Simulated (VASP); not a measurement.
Level of theory: PBE GGA + U (Dudarev), VASP's PBE PAW potentials (set 64) (plane waves; VASP 6.6.1).

Input for VASP

### INCAR
```
# general
SYSTEM    = TiCo
PREC      = Accurate
ENCUT     = 400
LREAL     = F
LASPH     = T

# electronic loop
EDIFF     = 1E-6
NELM      = 100
ALGO      = Normal
LMAXMIX   = 2

# smearing
ISMEAR    = 1
SIGMA     = 0.1

# functional
GGA       = PE

# DFT+U
LDAU      = T
LDAUTYPE  = 2
LDAUL     = 2 2
LDAUU     = 5.0 5.0
LDAUJ     = 0 0
LDAUPRINT = 1

# ions
ISIF      = 2

# output
LWAVE     = F
LCHARG    = F
LORBIT    = 10
```

File POSCAR:
```
TiCo
1
    3.0259830000     0.0000000000     0.0000000000
    0.0000000000     3.0685810000     0.0000000000
    0.0000000000     0.0000000000     3.0745450000
Ti Co
1 1
Direct
  0.0000000000   0.0000000000   0.0000000000
  0.5240180000   0.5000000000   0.5000000000
```

**KPOINTS**
```
Automatic
0
gamma
  11 11 11
0 0 0
```

POTCAR, in this order: Ti_sv Co (PBE.64 set). Program: vasp_std.

Output

### OUTCAR
```
 ion  position               nearest neighbor table
   1  0.000  0.000  0.000-   2 2.61   2 2.61   2 2.61   2 2.61   2 2.69   2 2.69   2 2.69   2 2.69
  LATTYP: Found a simple orthorhombic cell.
 ALAT       =     3.0259830000
 B/A-ratio  =     1.0140774089
 C/A-ratio  =     1.0160483387
 Subroutine PRICEL returns:
 Original cell was already a primitive cell.
 Subroutine GETGRP returns: Found  4 space group operations
The static configuration has the point symmetry C_2v.
The dynamic configuration has the point symmetry C_2v.
 Subroutine INISYM returns: Found  4 space group operations
 Subroutine IBZKPT returns following result:
 Found    216 irreducible k-points:

 Following reciprocal coordinates:
            Coordinates               Weight
  0.000000  0.000000  0.000000      1.000000
  0.090909  0.000000  0.000000      2.000000
  0.181818  0.000000  0.000000      2.000000
  0.272727  0.000000  0.000000      2.000000
  0.363636  0.000000  0.000000      2.000000
  0.454545  0.000000  0.000000      2.000000
  0.000000  0.090909  0.000000      2.000000
  0.090909  0.090909  0.000000      4.000000
...
```

OSZICAR:
```
       N       E                     dE             d eps       ncg     rms          rms(c)
DAV:   1     0.140775833640E+03    0.14078E+03   -0.90136E+03  6056   0.155E+03
DAV:   2    -0.344948837078E+01   -0.14423E+03   -0.14165E+03  6228   0.373E+02
DAV:   3    -0.108848491861E+02   -0.74354E+01   -0.73976E+01  9018   0.102E+02
DAV:   4    -0.110918169953E+02   -0.20697E+00   -0.20673E+00  7638   0.136E+01
DAV:   5    -0.110980962366E+02   -0.62792E-02   -0.62791E-02  8722   0.214E+00    0.113E+01
DAV:   6    -0.135575375238E+02   -0.24594E+01   -0.58553E+01 10502   0.744E+01    0.323E+01
DAV:   7    -0.846926546253E+01    0.50883E+01   -0.83487E+01  9170   0.939E+01    0.930E+00
DAV:   8    -0.754364880920E+01    0.92562E+00   -0.48211E+00  9116   0.265E+01    0.323E+00
DAV:   9    -0.744482789249E+01    0.98821E-01   -0.27318E+00  8850   0.133E+01    0.337E+00
DAV:  10    -0.741998451253E+01    0.24843E-01   -0.12927E+00  9088   0.126E+01    0.175E+00
DAV:  11    -0.739821178226E+01    0.21773E-01   -0.37731E-01  9330   0.620E+00    0.946E-01
DAV:  12    -0.739827311860E+01   -0.61336E-04   -0.20178E-02  9196   0.142E+00    0.891E-01
DAV:  13    -0.739713088611E+01    0.11422E-02   -0.91490E-03  8910   0.960E-01    0.103E+00
DAV:  14    -0.739488034205E+01    0.22505E-02   -0.17426E-02  8954   0.130E+00    0.514E-01
DAV:  15    -0.739526118210E+01   -0.38084E-03   -0.25047E-03  9556   0.393E-01    0.476E-01
DAV:  16    -0.739560358072E+01   -0.34240E-03   -0.10915E-03  9666   0.278E-01    0.500E-01
DAV:  17    -0.739568903781E+01   -0.85457E-04   -0.60830E-04  9270   0.192E-01    0.579E-01
DAV:  18    -0.739634902693E+01   -0.65999E-03   -0.21790E-03  7290   0.446E-01    0.446E-01
DAV:  19    -0.739674485822E+01   -0.39583E-03   -0.47189E-03  8116   0.695E-01    0.184E-01
DAV:  20    -0.739696456263E+01   -0.21970E-03   -0.69735E-04  8562   0.227E-01    0.151E-01
DAV:  21    -0.739711421637E+01   -0.14965E-03   -0.42617E-04  8096   0.176E-01    0.133E-01
DAV:  22    -0.739713854770E+01   -0.24331E-04   -0.25810E-03  6364   0.539E-01    0.858E-02
DAV:  23    -0.739723649342E+01   -0.97946E-04   -0.27431E-04  9876   0.144E-01    0.596E-02
DAV:  24    -0.739727446942E+01   -0.37976E-04   -0.81397E-05  9672   0.843E-02    0.585E-02
DAV:  25    -0.739728963836E+01   -0.15169E-04   -0.48217E-05  7482   0.678E-02    0.236E-02
DAV:  26    -0.739729827065E+01   -0.86323E-05   -0.20254E-05  7868   0.308E-02    0.116E-02
DAV:  27    -0.739730689931E+01   -0.86287E-05   -0.28029E-05  8496   0.427E-02    0.175E-02
DAV:  28    -0.739731553310E+01   -0.86338E-05   -0.18700E-05  7076   0.298E-02    0.336E-02
DAV:  29    -0.739732396870E+01   -0.84356E-05   -0.18346E-05  7600   0.274E-02    0.488E-02
DAV:  30    -0.739733019492E+01   -0.62262E-05   -0.15794E-05  6798   0.267E-02    0.596E-02
DAV:  31    -0.739733560461E+01   -0.54097E-05   -0.14204E-05  7112   0.244E-02    0.707E-02
DAV:  32    -0.739734077219E+01   -0.51676E-05   -0.12343E-05  6316   0.229E-02    0.822E-02
DAV:  33    -0.739734508667E+01   -0.43145E-05   -0.11234E-05  6486   0.218E-02    0.933E-02
DAV:  34    -0.739734883980E+01   -0.37531E-05   -0.10137E-05  6054   0.206E-02    0.103E-01
DAV:  35    -0.739735188248E+01   -0.30427E-05   -0.91015E-06  5910   0.198E-02    0.113E-01
DAV:  36    -0.739735462537E+01   -0.27429E-05   -0.82975E-06  5616   0.185E-02    0.122E-01
DAV:  37    -0.739735680556E+01   -0.21802E-05   -0.74431E-06  5500   0.178E-02    0.132E-01
DAV:  38    -0.739735877012E+01   -0.19646E-05   -0.68740E-06  5418   0.167E-02    0.140E-01
DAV:  39    -0.739736035663E+01   -0.15865E-05   -0.61183E-06  4930   0.162E-02    0.149E-01
DAV:  40    -0.739736184701E+01   -0.14904E-05   -0.57786E-06  5170   0.151E-02    0.156E-01
DAV:  41    -0.739736314481E+01   -0.12978E-05   -0.51335E-06  4524   0.146E-02    0.164E-01
DAV:  42    -0.739736413865E+01   -0.99384E-06   -0.49251E-06  5038   0.138E-02
   1 F= -.73973641E+01 E0= -.73975445E+01  d E =0.541036E-03
```

File OUTCAR:
```
------------------------ aborting loop because EDIFF is reached ----------------------------------------
  FORCE on cell =-STRESS in cart. coord.  units (eV):
  Direction    XX          YY          ZZ          XY          YZ          ZX
  --------------------------------------------------------------------------------------
  Total       -3.2119402     -2.2201639     -2.2441592      0.0000000      0.0000000      0.0000000
  in kB     -180.2573986   -124.5978887   -125.9445298      0.0000000      0.0000000      0.0000000
  external PRESSURE =    -143.5999390 kB  Pullay stress =       0.0000000 kB
  volume of cell :       28.55
      direct lattice vectors                 reciprocal lattice vectors
     3.025983000  0.000000000  0.000000000     0.330471123  0.000000000  0.000000000
     0.000000000  3.068581000  0.000000000     0.000000000  0.325883527  0.000000000
     0.000000000  0.000000000  3.074545000     0.000000000  0.000000000  0.325251379
 POSITION                                       TOTAL-FORCE (eV/Angst)
 -----------------------------------------------------------------------------------
      0.00000      0.00000      0.00000         0.293433      0.000000      0.000000
      1.58567      1.53429      1.53727        -0.293433      0.000000      0.000000
 -----------------------------------------------------------------------------------
    total drift:                                0.002402     -0.000000     -0.000002
  FREE ENERGIE OF THE ION-ELECTRON SYSTEM (eV)
  ---------------------------------------------------
  free  energy   TOTEN  =        -7.3973641387 eV

  energy  without entropy=       -7.3979051750  energy(sigma->0) =       -7.39754448

 total charge

# of ion       s       p       d       tot
------------------------------------------
    1        2.250   6.186   1.569  10.005
    2        0.478   0.422   7.485   8.385
--------------------------------------------------
tot          2.728   6.609   9.053  18.390
```
(Selected blocks of OUTCAR.)

The compound is TiCo in the CsCl type structure. The cell was not relaxed at this level, atoms are displaced from their ideal sites. The run is one of a series of settings (LDAU = .TRUE., LDAUJ = 0 0, LDAUL = 2 2, LDAUTYPE = 2, LDAUU = 5.0 5.0, LMAXMIX = 2 against the base run), some of them coarse on purpose. The run is not spin-polarised, so no magnetic state was tried. The electron count is odd and the run is not spin-polarised, which forces a metal.
